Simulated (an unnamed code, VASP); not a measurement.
# Cross-check of AgF between VASP and the unnamed code, part 2 of 2

Aim: how closely do two programs agree when they are given the same cell, functional and k mesh? The cell is generated by rule, not measured, and may not be a known phase. The cell is taken from a series of runs on this material, whose earlier steps may have relaxed or scaled it; both programs get it as it stands.

VASP 6.6.1 and the unnamed code.

So far: The structure; VASP: zone-centre phonons, PBEsol.

**2. VASP: zone-centre phonons, PBEsol (continued)**

Level of this step: PBEsol; plane waves and PAW (Ag, F); invented cell (VASP).

Numbers of over 12 decimals in the logs are rounded to 6 here.

OUTCAR, selected parts (step 2):

```text
ion  position               nearest neighbor table
   1  0.673  0.327  0.750-   3 2.35   3 2.35   3 2.47   3 2.50   4 2.53   4 2.53   2 2.96   2 2.96
                             2 3.45   2 3.45   2 3.45   2 3.45
   2  0.327  0.673  0.250-   4 2.35   4 2.35   4 2.47   4 2.50   3 2.53   3 2.53   1 2.96   1 2.96
                             1 3.45   1 3.45   1 3.45   1 3.45
   3  0.170  0.830  0.750-   1 2.35   1 2.35   1 2.47   1 2.50   2 2.53   2 2.53
   4  0.830  0.170  0.250-   2 2.35   2 2.35   2 2.47   2 2.50   1 2.53   1 2.53

  LATTYP: Found a base centered orthorhombic cell.
 ALAT       =     4.6980933344
 B/A-ratio  =     1.0573085621
 C/A-ratio  =     1.0264884599

 Subroutine GETGRP returns: Found  8 space group operations
 (whereof  4 operations were pure point group operations)

The static configuration has the point symmetry C_2h.
 The point group associated with its full space group is D_2h.

 Found    215 irreducible k-points:

   k-points           NKPTS =    215   k-points in BZ     NKDIM =    215   number of bands    NBANDS=     24

   dimension x,y,z NGX =    28 NGY =   28 NGZ =   40
   dimension x,y,z NGXF=    56 NGYF=   56 NGZF=   80

   ENCUT  =  600.0 eV  44.10 Ry    6.64 a.u.   6.83  6.83  9.63*2*pi/ulx,y,z

   NELECT =      36.0000    total number of electrons

 k-points in reciprocal lattice and weights: Automatic mesh
   0.00000000  0.00000000  0.00000000       0.001
   0.08333333  0.00000000  0.00000000       0.003
   0.16666667  0.00000000  0.00000000       0.003
   0.25000000  0.00000000  0.00000000       0.003
   0.33333333  0.00000000  0.00000000       0.003
   0.41666667  0.00000000  0.00000000       0.003
   0.50000000  0.00000000  0.00000000       0.002
   0.08333333  0.08333333  0.00000000       0.002
   0.16666667  0.08333333  0.00000000       0.003
[...]
-0.41666667  0.41666667  0.50000000       0.002
   0.50000000  0.50000000  0.50000000       0.001

 average (electrostatic) potential at core
       1 -72.6902       2 -72.6902       3 -74.8718       4 -74.8718

  Total       -0.1400002     -0.1482317     -0.1235615      0.0000000     -0.0000000      0.0000000
  in kB       -3.9861021     -4.2204698     -3.5180584      0.0000000     -0.0000000      0.0000000
  external PRESSURE =      -3.9082101 kB  Pullay stress =       0.0000000 kB

  energy-cutoff  :      600.00
  volume of cell :       56.27
      direct lattice vectors                 reciprocal lattice vectors
     2.349046667 -2.483667154  0.000000000     0.212852306 -0.201315220  0.000000000
     2.349046667  2.483667154  0.000000000     0.212852306  0.201315220  0.000000000
     0.000000000  0.000000000  4.822538591     0.000000000  0.000000000  0.207359668

 POSITION                                       TOTAL-FORCE (eV/Angst)
 -----------------------------------------------------------------------------------
      2.34905     -0.85977      3.61690         0.000000     -0.001590     -0.000000
      2.34905      0.85977      1.20563         0.000000      0.001590     -0.000000
      2.34905      1.63906      3.61690         0.000000     -0.002785      0.000000
      2.34905     -1.63906      1.20563         0.000000      0.002785     -0.000000
 -----------------------------------------------------------------------------------
    total drift:                                0.000000     -0.000000      0.000000

 Eigenvectors and eigenvalues of the dynamical matrix
 ----------------------------------------------------

   1 f  =    7.879506 THz    49.508397 2PiTHz  262.832031 cm-1    32.587004 meV
             X         Y         Z           dx          dy          dz
      2.349047 -0.859766  3.616904    -0.291948   -0.000000    0.000000
      2.349047  0.859766  1.205635     0.291948   -0.000000    0.000000
      2.349047  1.639058  3.616904     0.644024    0.000000   -0.000000
      2.349047 -1.639058  1.205635    -0.644024    0.000000    0.000000

   2 f  =    7.671864 THz    48.203741 2PiTHz  255.905826 cm-1    31.728264 meV
             X         Y         Z           dx          dy          dz
      2.349047 -0.859766  3.616904     0.272511   -0.000000    0.000000
      2.349047  0.859766  1.205635     0.272511    0.000000    0.000000
      2.349047  1.639058  3.616904    -0.652486    0.000000   -0.000000
      2.349047 -1.639058  1.205635    -0.652486   -0.000000    0.000000

   3 f  =    6.374680 THz    40.053295 2PiTHz  212.636435 cm-1    26.363546 meV
             X         Y         Z           dx          dy          dz
      2.349047 -0.859766  3.616904    -0.000000   -0.000000   -0.239744
      2.349047  0.859766  1.205635    -0.000000    0.000000    0.239744
      2.349047  1.639058  3.616904     0.000000    0.000000   -0.665224
      2.349047 -1.639058  1.205635     0.000000   -0.000000    0.665224

   4 f  =    6.163003 THz    38.723292 2PiTHz  205.575662 cm-1    25.488122 meV
             X         Y         Z           dx          dy          dz
      2.349047 -0.859766  3.616904    -0.000000   -0.206953    0.000000
      2.349047  0.859766  1.205635    -0.000000    0.206953   -0.000000
      2.349047  1.639058  3.616904     0.000000    0.676144    0.000000
      2.349047 -1.639058  1.205635    -0.000000   -0.676144   -0.000000

   5 f  =    5.470870 THz    34.374488 2PiTHz  182.488571 cm-1    22.625689 meV
             X         Y         Z           dx          dy          dz
      2.349047 -0.859766  3.616904    -0.000000    0.271454    0.000000
      2.349047  0.859766  1.205635     0.000000    0.271454   -0.000000
      2.349047  1.639058  3.616904     0.000000   -0.652926    0.000000
      2.349047 -1.639058  1.205635    -0.000000   -0.652926   -0.000000

   6 f  =    3.586623 THz    22.535416 2PiTHz  119.636861 cm-1    14.833074 meV
             X         Y         Z           dx          dy          dz
      2.349047 -0.859766  3.616904     0.000000    0.000000   -0.274284
      2.349047  0.859766  1.205635     0.000000    0.000000   -0.274284
      2.349047  1.639058  3.616904    -0.000000   -0.000000    0.651743
      2.349047 -1.639058  1.205635    -0.000000   -0.000000    0.651743

   7 f  =    1.972544 THz    12.393859 2PiTHz   65.796982 cm-1     8.157782 meV
             X         Y         Z           dx          dy          dz
      2.349047 -0.859766  3.616904     0.000000    0.000000   -0.665224
      2.349047  0.859766  1.205635     0.000000   -0.000000    0.665224
      2.349047  1.639058  3.616904     0.000000    0.000000    0.239744
      2.349047 -1.639058  1.205635     0.000000   -0.000000   -0.239744

   8 f  =    1.948479 THz    12.242654 2PiTHz   64.994258 cm-1     8.058257 meV
             X         Y         Z           dx          dy          dz
      2.349047 -0.859766  3.616904    -0.000000   -0.676144   -0.000000
      2.349047  0.859766  1.205635    -0.000000    0.676144    0.000000
      2.349047  1.639058  3.616904    -0.000000   -0.206953    0.000000
      2.349047 -1.639058  1.205635    -0.000000    0.206953   -0.000000

   9 f/i=    0.003587 THz     0.022537 2PiTHz    0.119646 cm-1     0.014834 meV
             X         Y         Z           dx          dy          dz
      2.349047 -0.859766  3.616904    -0.000000    0.000000    0.651743
      2.349047  0.859766  1.205635    -0.000000    0.000000    0.651743
      2.349047  1.639058  3.616904    -0.000000    0.000000    0.274284
      2.349047 -1.639058  1.205635    -0.000000    0.000000    0.274284

  10 f/i=    0.013179 THz     0.082807 2PiTHz    0.439608 cm-1     0.054504 meV
             X         Y         Z           dx          dy          dz
      2.349047 -0.859766  3.616904    -0.652486    0.000000   -0.000000
      2.349047  0.859766  1.205635    -0.652486    0.000000   -0.000000
      2.349047  1.639058  3.616904    -0.272511    0.000000   -0.000000
      2.349047 -1.639058  1.205635    -0.272511    0.000000   -0.000000

  11 f/i=    0.018262 THz     0.114746 2PiTHz    0.609169 cm-1     0.075527 meV
             X         Y         Z           dx          dy          dz
      2.349047 -0.859766  3.616904    -0.000000   -0.652926    0.000000
      2.349047  0.859766  1.205635    -0.000000   -0.652926    0.000000
      2.349047  1.639058  3.616904    -0.000000   -0.271454    0.000000
      2.349047 -1.639058  1.205635    -0.000000   -0.271454    0.000000

  12 f/i=    0.780378 THz     4.903261 2PiTHz   26.030618 cm-1     3.227384 meV
             X         Y         Z           dx          dy          dz
      2.349047 -0.859766  3.616904    -0.644024   -0.000000    0.000000
      2.349047  0.859766  1.205635     0.644024   -0.000000    0.000000
      2.349047  1.639058  3.616904    -0.291948   -0.000000    0.000000
      2.349047 -1.639058  1.205635     0.291948   -0.000000    0.000000

 ELASTIC MODULI CONTR FROM IONIC RELAXATION (kBar)
 Direction    XX          YY          ZZ          XY          YZ          ZX
 --------------------------------------------------------------------------------
 XX        -256.2478   -119.7459   -108.3689      0.0000      0.0000      0.0000
 YY        -119.7459    -57.7305    -54.1056      0.0000      0.0000      0.0000
 ZZ        -108.3689    -54.1056    -52.6004      0.0000      0.0000      0.0000
 XY           0.0000      0.0000      0.0000     -0.0060     -0.0000      0.0000
 YZ           0.0000      0.0000      0.0000     -0.0000    -43.8182      0.0000
 ZX           0.0000      0.0000      0.0000      0.0000      0.0000      0.0000
 --------------------------------------------------------------------------------
```

Energies printed during the response cycles are not total energies of the cell. The PAW data sets were made with PBE, which is usual practice but a small mismatch for other functionals.

**3. The unnamed code: zone-centre phonons, PBEsol**

The unnamed code runs on its default PAW (the set named soft_2) files.

The same cell, functional, mesh and smearing now go to the unnamed code, which takes its cutoff from its data sets.

Contents of input.yaml:

```yaml
crystal:
  lattice:
    - [2.3490466672, -2.483667154, 0.0]
    - [2.3490466672, 2.483667154, 0.0]
    - [0.0, 0.0, 4.8225385915]
  atoms:
    - { symbol: Ag, position: [0.6730840184, 0.3269159816, 0.75] }
    - { symbol: Ag, position: [0.3269159816, 0.6730840184, 0.25] }
    - { symbol: F, position: [0.1700326416, 0.8299673584, 0.75] }
    - { symbol: F, position: [0.8299673584, 0.1700326416, 0.25] }
kpoints:
  mp_grid: { grid: [12, 12, 8] }
hamiltonian:
  xc: pbesol
scf:
  occupations: { method: methfessel_paxton, width: 0.15 }
output:
  eigenvalues: true
phonons:
  method: dfpt
```

The run is started by

```
$ dft run input.yaml --threads 4 --pin off --max-ram 7168MiB --backend cpu --events-out ev --progress --plain --runs-dir out
```

Log:

```text
zone centre: on kpoints.mp_grid the ground state, and the responses unless they are solved on pairs of k-points, stand on 215 of the mesh's 1152 k-points, reduced under 4 symmetry operations, with k and −k counted as one. Each operation leaves every solved displacement unchanged or reverses it
Engine: dft, aarch64-unknown-linux-gnu
Pseudopotentials: kind: paw
Pseudopotential: Ag, paw, valence charge 19, recommended cutoff 420 eV (normal), Ag.paw
Pseudopotential: F, paw, valence charge 7, recommended cutoff 420 eV (normal), F.paw
Functional definition: PBEsol
  exchange = pbesol_x
  correlation = pbesol_c
Crystal: 4 atoms, lattice volume = 56.272 Å³
Basis set: ecut = 420 eV, 1099 PW (Γ), exchange–correlation on 48×48×72 points (8 copies of the dense FFT grid, shifted against one another)
Bands: 32, of which v1, the nominal top of the filled ones, is band 26 counted from 1 (25 counted from 0)
Symmetry: 8 space group operations
k-points: 215 of 1152 (irreducible under 4 space group operations, time reversal used)
Non-local potential: Ag, projectors of the file, l = 0: 3, l = 1: 2, l = 2: 2, l = 3: 1
Non-local potential: F, projectors of the file, l = 0: 2, l = 1: 2, l = 2: 1
PAW form: soft (Blöchl's): semilocal exchange-correlation on the pseudo side does not see the compensation charge
PAW frozen core: Ag, regenerated for the run's functional, and the local potential with it (the file was generated under x = pbe(κ = 0.804, μ = 0.219515), c = pbe(β = 0.066725))
PAW frozen core: F, regenerated for the run's functional, and the local potential with it (the file was generated under x = pbe(κ = 0.804, μ = 0.219515), c = pbe(β = 0.066725))
PAW one-centre angular grid: Ag, 590 points (default); XC on 64 Gauss nodes
PAW one-centre angular grid: F, 110 points (default); XC on 64 Gauss nodes
Initial density: superposition of atomic densities (neutral atoms: chi_scale 0, normalization atom), corrected by the library's trained network
Initial wavefunctions: pseudopotential atomic-orbital guess
Functional: x = pbesol(κ = 0.804, μ = 0.123457), c = pbesol(β = 0.046)
SCF iter   1: F=—  HF=-16643.192938 eV  |F-HF|=—  |Δ(HF+E_count)|=         —  Δρ=1.76e-2  dr2=1.22e-1  ethr=1.77e-3  ⟨swp⟩=5.1  Hψ=23713  notcnv=0  defer=23
preconditioner: auto → LDOS  [metal: Δε(μ)=0.014 eV  Ē_g=12.728 eV  σ=0.150 eV  W_gap=0.08  n_scr=20 (ndim 8)  ℏωp=29.7 eV  f_vac=0.013  D(μ)=1.52/eV (n_scr^D=6)  β→1.0]
SCF iter   2: F=—  HF=-16643.216767 eV  |F-HF|=—  |Δ(HF+E_count)|=   2.38e-2  S|Δr|=    0.00e0  Δρ=2.20e-2  dr2=1.78e-1  ethr=2.35e-4  ⟨swp⟩=2.0  Hψ=14714  notcnv=0  defer=336
preconditioner: auto → Kerker (q_TF=auto, 2.693 Å⁻¹)  [metal: Δε(μ)=0.019 eV  Ē_g=12.985 eV  σ=0.150 eV  W_gap=0.11  n_scr=20 (ndim 8)  ℏωp=29.7 eV  f_vac=0.009  D(μ)=1.18/eV (n_scr^D=6)  β→0.5]
SCF iter   3: F=—  HF=-16643.162996 eV  |F-HF|=—  |Δ(HF+E_count)|=   5.38e-2  S|Δr|=    0.00e0  Δρ=5.22e-3  dr2=8.63e-3  ethr=2.35e-4  ⟨swp⟩=2.0  Hψ=10821  notcnv=0  defer=336
SCF iter   4: F=—  HF=-16643.160153 eV  |F-HF|=—  |Δ(HF+E_count)|=   2.84e-3  S|Δr|=    0.00e0  Δρ=5.90e-4  dr2=1.13e-4  ethr=1.66e-5  ⟨swp⟩=2.0  Hψ=9982  notcnv=0  defer=336
SCF iter   5: F=—  HF=-16643.160176 eV  |F-HF|=—  |Δ(HF+E_count)|=   2.31e-5  S|Δr|=    0.00e0  Δρ=1.03e-4  dr2=3.70e-6  ethr=2.17e-7  ⟨swp⟩=2.0  Hψ=12160  notcnv=0  defer=334
SCF iter   6: F=—  HF=-16643.160169 eV  |F-HF|=—  |Δ(HF+E_count)|=   6.26e-6  S|Δr|=    0.00e0  Δρ=3.64e-5  dr2=5.67e-7  ethr=7.12e-9  ⟨swp⟩=2.0  Hψ=7956  notcnv=0  defer=332
SCF iter   7: F=—  HF=-16643.160170 eV  |F-HF|=—  |Δ(HF+E_count)|=   6.49e-7  S|Δr|=    0.00e0  Δρ=6.61e-6  dr2=2.74e-8  ethr=1.09e-9  ⟨swp⟩=2.1  Hψ=9079  notcnv=0  defer=332
SCF iter   8: F=—  HF=-16643.160170 eV  |F-HF|=—  |Δ(HF+E_count)|=   1.28e-8  S|Δr|=    0.00e0  Δρ=1.50e-6  dr2=1.55e-9  ethr=5.27e-11  ⟨swp⟩=2.0  Hψ=9991  notcnv=0  defer=332
SCF iter   9: F=—  HF=-16643.160170 eV  |F-HF|=—  |Δ(HF+E_count)|=  2.15e-10  S|Δr|=    0.00e0  Δρ=4.25e-7  dr2=1.26e-10  ethr=2.99e-12  ⟨swp⟩=2.5  Hψ=10136  notcnv=0  defer=332
SCF iter  10: F=-16643.160170 eV  HF=-16643.160170 eV  |F-HF|=0.00e0  |Δ(HF+E_count)|=  3.27e-11  S|Δr|=    0.00e0  Δρ=1.31e-7  dr2=9.36e-12  ethr=1.00e-12  ⟨swp⟩=7.9  Hψ=33232  notcnv=0
SCF 1 converged in 10 iterations: F = -16643.160170 eV  dr2 = 9.36e-12
  greatest PAW one-centre occupation: 1.001 electrons in one spin orbital (limit 2), on the Ag atom at site 1 (counted from 0), in its partial waves of l = 0
DFPT response loops at Γ: preconditioner auto → Kerker (q_TF=auto, 2.693 Å⁻¹) (partly filled bands, converged f_vac=0.010); β = 1.00, the filter's whole step (`scf.mixing.beta` (0.50) is not read by the response loops under this deck's `scf.mixing.preconditioner`; to damp them name `kerker` or `kerker_dos`, under which they read `scf.mixing.beta`, and type it under 1.00, their step now; both keys bind the ground state too); Broyden in place of MSR1
SCF converged after 10 iterations
Stability not checked: this state was not tested for a lower state beside it, because cold or Methfessel-Paxton smearing, or corrected tetrahedra, fill the levels in a way that the test cannot read (fill_not_monotonic; see scf.lower_state_search)
Free energy (F): -16643.160170 eV
Harris-Foulkes:  -16643.160170 eV  (|F-HF|=0.00e0)
Internal energy: -16643.161612 eV  (E = F + TS)
E sigma→0 (E₀):  -16643.160530 eV
Entropy (-TS):   0.001442 eV (0.360 meV/atom)
Fermi energy:    10.096106 eV
--- Per-component energies (eV) ---
  E_band       = -639.719330
  E_kinetic    = 1466.204932
  E_local      = -5957.944528  (includes V_loc(G=0)·N_el)
  E_nonlocal   = 321.730518
  E_hartree    = 2579.428570
  E_xc         = -519.432634
  E_vxc        = -664.628178  (∫ρ·V_xc dr)
  E_paw        = -8062.838803  (= ΣΔE_a)
  E_vpaw       = -963.943844  (= ΣTr[D̂ρ^β])
  E_aug_tail   = 0.004653  (compensation charges beyond the density's cutoff)
  E_ewald      = -6471.044684
  E_core_change = 0.730363  (= ΣΔE_core)
  E_smearing   = 0.001442  (= −TS)
  E_closure    = 0.000000  (closes the sum)
  Σ components = -16643.160170   (vs F -16643.160170, Δ=0.00e0)
--- Band table (eV; the first three rows and the last of 215) ---
  k-point 0: bands = [... 22 lower, 8.5062, 8.5932, 8.6824, 9.1934, 9.2525, 16.0834, 16.8586, 22.9224, ... 2 higher]
  k-point 1: bands = [... 22 lower, 8.5337, 8.6091, 8.7031, 9.1069, 9.4406, 15.2739, 17.7598, 22.9760, ... 2 higher]
  k-point 2: bands = [... 22 lower, 8.5859, 8.6351, 8.7395, 8.9032, 10.0524, 14.1994, 19.1138, 23.1370, ... 2 higher]
  k-point 214: bands = [... 22 lower, 8.7945, 8.7945, 9.1505, 9.1505, 15.8849, 15.8849, 18.2481, 18.2481, ... 2 higher]
--- Phonons (Γ-DFPT): 6 representative perturbations + reference, on 215 of 1152 k-points (Σ response iterations 21) ---
  k mesh reduced under 4 symmetry operations, with k and −k counted as one. Each operation leaves every solved displacement unchanged or reverses it
  ASR residual: 3.103e-5 → 0.000e0 eV/Å²; symmetrization residual: 7.684e-6 eV/Å²
  ASR residual per site (eV/Å²): 3.10e-5 3.10e-5 1.84e-5 1.84e-5
  Γ frequencies (cm⁻¹): -28.13 0.00 0.00 0.00 64.34 66.04 120.79 180.98 202.76 213.79 252.05 258.54
  non-analytic LO–TO correction: not included (Born effective charges unavailable; polar crystals: no LO–TO splitting at Γ)
```

Wall time 62 s (4 threads of Arm Neoverse V2, shared host).

**4. Side by side**

Known differences besides the PAW data sets themselves: the data sets differ in valence electrons: 52 a cell in the unnamed code, 36 in VASP; the data sets hold 52 valence electrons in the unnamed code (default PAW (the set named soft_2) files) and 36 in VASP; the cutoff is 420 eV in the unnamed code and 600 eV in VASP; the unnamed code makes its cores anew for this functional, VASP keeps those of its PBE data sets. Total energies have different zeros and are not compared.

Compared:

```tsv
quantity	unnamed code	VASP	difference
mode 1 (cm⁻¹)	-28.1	-26.0	-2.1
mode 5 (cm⁻¹)	64.3	65.0	-1.01 %
mode 6 (cm⁻¹)	66.0	65.8	+0.37 %
mode 7 (cm⁻¹)	120.8	119.6	+0.96 %
mode 8 (cm⁻¹)	181.0	182.5	-0.83 %
mode 9 (cm⁻¹)	202.8	205.6	-1.37 %
mode 10 (cm⁻¹)	213.8	212.6	+0.54 %
mode 11 (cm⁻¹)	252.1	255.9	-1.51 %
mode 12 (cm⁻¹)	258.5	262.8	-1.63 %
```

**5. Summary of results**

- difference in mode 1 (zone-centre phonons, PBEsol): -2.1 cm⁻¹
- difference in mode 12 (zone-centre phonons, PBEsol): -1.6 %

**Reading.** The difference in mode 1 is -2.1 cm⁻¹ (zone-centre phonons, PBEsol). Among the rows given in per cent, the largest difference of the zone-centre phonons, PBEsol pair is in mode 12, -1.6 %. Differences of this kind measure data sets and numerical settings, not the functional's error against experiment.

[Lines on the potential files, build, host, timing and source positions are cut from VASP's logs without a mark.]

[Logs are printed without paths, hosts, clocks, repeated set-up lines and the standing remarks that a program may print on its own settings, such as how far it seeks lower states.]

[Hosts, paths, dates, database ids (printed as entryN), source tags and the programs' standing remarks are cut or masked in the printed files.]
